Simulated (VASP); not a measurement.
ScI2:

```
Sc I
1.0
     0.00000    5.00070    5.00070
     5.00070    0.00000    5.00070
     5.00070    5.00070    0.00000
Sc I
2 4
Direct
  0.50000 0.50000 0.50000
  0.75000 0.75000 0.75000
  0.62500 0.62500 0.62500
  0.12500 0.62500 0.62500
  0.62500 0.62500 0.12500
  0.62500 0.12500 0.62500
```

The cell was built by a generator and needn't be a form met in nature.

| Property | Result |
| --- | --- |
| Program | VASP 6.6.1 |
| Task | relaxation of cell and atoms |
| Functional | PBE |
| Potentials or basis | VASP PAW PBE potentials, release 64 (Sc_sv, I) |
| Cutoff | 600 eV |
| k mesh | 4 × 4 × 4 |
| Occupations | gaussian, width 0.1 eV |
| Spin | no spin polarisation |

At the start: pressure 42.2 GPa; volume 41.68 Å³/atom.

Question: How do energy, volume and symmetry change on relaxing?

Answer: Over 5 steps the energy falls by 3264.7 meV/atom and the volume is 89.31 Å³/atom (+114.3 %); space group Fd-3m (No. 227, to 0.05 Å).

The path:
```csv
step,energy change (eV),largest force (eV/Å),pressure (GPa),volume (Å³)
1,0.0000,0.0000,42.23,250.11
2,-16.4553,0.0000,-1.71,895.86
3,-19.5704,0.0000,0.36,518.83
4,-19.5678,0.0000,-0.34,553.47
5,-19.5881,0.0000,-0.02,535.86
```

Final structure:
```yaml
crystal:
  lattice:
    - [0.00000, 6.44675, 6.44675]
    - [6.44675, 0.00000, 6.44675]
    - [6.44675, 6.44675, 0.00000]
  atoms:
    - { symbol: Sc, position: [0.50000, 0.50000, 0.50000] }
    - { symbol: Sc, position: [0.75000, 0.75000, 0.75000] }
    - { symbol: I, position: [0.62500, 0.62500, 0.62500] }
    - { symbol: I, position: [0.12500, 0.62500, 0.62500] }
    - { symbol: I, position: [0.62500, 0.62500, 0.12500] }
    - { symbol: I, position: [0.62500, 0.12500, 0.62500] }
```

Caveat: the volume moved by over 15 % at a fixed basis, so the end points are rough.

The PBE cell relaxation behind this (6 atoms in its input) took 10 min of wall time on one MPI rank of Intel Xeon 6975P-C (Granite Rapids). Command: `mpirun -np 1 vasp_std > vasp.out`. The host was shared with other jobs, which can slow a run.
